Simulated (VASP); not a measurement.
These are r2SCAN meta-GGA, VASP's PBE PAW potentials (set 64) (plane waves; VASP) values and carry that method's errors.

Gaps are without spin-orbit coupling. RbVF3 was run ferromagnetic, in a cell of one formula unit; TePb2S is a small ordered cell standing for a PbS–PbTe alloy.

Problem. Order these relaxed crystals by band gap, smallest first: CdTe, F-43m (216); BeBr2, Ibam (72); TePb2S, P4/mmm (123); RbVF3, Pm-3m (221).

Solution. TePb2S, P4/mmm (123) (0.33 eV), CdTe, F-43m (216) (1.17 eV), RbVF3, Pm-3m (221) (2.01 eV), BeBr2, Ibam (72) (5.99 eV)
